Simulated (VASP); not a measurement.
Method: PBEsol GGA, VASP's PBE PAW potentials (set 64) (plane waves; VASP).

VASP input:

POSCAR:
```
CsCdF3
8.9496790
  0.5000000197   0.0000000000   0.0000000000
  0.0000000000   0.5000000197   0.0000000000
  0.0000000000   0.0000000000   0.5000000197
Cs Cd F
1 1 3
Cartesian
  0.0000000000   0.0000000000   0.0000000000
  0.2500000098   0.2500000098   0.2500000098
  0.0000000000   0.2500000098   0.2500000098
  0.2500000098   0.0000000000   0.2500000098
  0.2500000098   0.2500000098   0.0000000000
```

**KPOINTS**
```
Automatic
0
G
6 6 6
```

### INCAR
```
SYSTEM = CsCdF3
PREC = Accurate; ENCUT = 520; LREAL = .False.
LASPH = .True.; NBANDS = 75
EDIFF = 1E-7; NELM = 100; ALGO = Normal
LMAXMIX = 4
ISMEAR = 0; SIGMA = 0.01
GGA = PS
LWAVE = .False.; LCHARG = .False.; NEDOS = 1001
LOPTICS = .True.; CSHIFT = 0.1
```

POTCAR, in this order: Cs_sv Cd F (PBE.64 set). Program: vasp_std.

The resulting files:

### OSZICAR
```
       N       E                     dE             d eps       ncg     rms          rms(c)
DAV:   1     0.326579557166E+03    0.32658E+03   -0.18557E+04  3000   0.540E+02
DAV:   2    -0.388613524003E+01   -0.33047E+03   -0.29527E+03  3403   0.178E+02
DAV:   3    -0.225733771266E+02   -0.18687E+02   -0.18419E+02  3605   0.427E+01
DAV:   4    -0.226796794482E+02   -0.10630E+00   -0.10626E+00  3432   0.341E+00
DAV:   5    -0.226799049254E+02   -0.22548E-03   -0.22547E-03  3480   0.140E-01    0.118E+01
DAV:   6    -0.202640467244E+02    0.24159E+01   -0.13198E+00  3322   0.147E+01    0.923E+00
DAV:   7    -0.202728016876E+02   -0.87550E-02   -0.92032E-01  3512   0.254E+00    0.539E+00
DAV:   8    -0.202279562629E+02    0.44845E-01   -0.15473E-01  3322   0.155E+00    0.896E-01
DAV:   9    -0.202154120265E+02    0.12544E-01   -0.14825E-02  3640   0.741E-01    0.171E-01
DAV:  10    -0.202160544572E+02   -0.64243E-03   -0.51571E-03  3296   0.256E-01    0.165E-01
DAV:  11    -0.202162923004E+02   -0.23784E-03   -0.32381E-04  3400   0.947E-02    0.114E-01
DAV:  12    -0.202162242259E+02    0.68074E-04   -0.19150E-04  3360   0.643E-02    0.315E-02
DAV:  13    -0.202162259981E+02   -0.17721E-05   -0.96698E-06  3488   0.115E-02    0.453E-03
DAV:  14    -0.202162257248E+02    0.27330E-06   -0.46068E-07  3416   0.306E-03    0.112E-03
DAV:  15    -0.202162257184E+02    0.63715E-08   -0.29868E-08  2232   0.581E-04
   1 F= -.20216226E+02 E0= -.20216226E+02  d E =-.269637E-40
 imaginary and real dielectric function
```

**OUTCAR**
```
------------------------ aborting loop because EDIFF is reached ----------------------------------------
  FORCE on cell =-STRESS in cart. coord.  units (eV):
  Direction    XX          YY          ZZ          XY          YZ          ZX
  --------------------------------------------------------------------------------------
  Total       -0.0886330     -0.0886330     -0.0886330     -0.0000000     -0.0000000     -0.0000000
  in kB       -1.5847970     -1.5847970     -1.5847970     -0.0000000     -0.0000000     -0.0000000
  external PRESSURE =      -1.5847970 kB  Pullay stress =       0.0000000 kB
  volume of cell :       89.61
      direct lattice vectors                 reciprocal lattice vectors
     4.474839676  0.000000000  0.000000000     0.223471693  0.000000000  0.000000000
     0.000000000  4.474839676  0.000000000     0.000000000  0.223471693  0.000000000
     0.000000000  0.000000000  4.474839676     0.000000000  0.000000000  0.223471693
  FREE ENERGIE OF THE ION-ELECTRON SYSTEM (eV)
  ---------------------------------------------------
  free  energy   TOTEN  =       -20.2162257184 eV

  energy  without entropy=      -20.2162257184  energy(sigma->0) =      -20.21622572

 plasma frequency squared (from intraband transitions) (eV^2)
  --------------------------------------------------------------------------------------
       0.000       0.000       0.000
       0.000       0.000       0.000
      -0.000       0.000       0.000

 plasma frequency squared (from interband transitions, int dw w eps(2)(w)) (eV^2)
  --------------------------------------------------------------------------------------
     400.022       0.000       0.000      -0.000       0.000       0.000
       0.000       0.000     400.022       0.000       0.000       0.000
       0.000      -0.000       0.000      -0.000     400.022       0.000
```
(Selected blocks of OUTCAR.)

The structure comes from a computed database's CsCdF3 entry (Pm-3m); how it stands against other phases isn't given here. It was relaxed first.
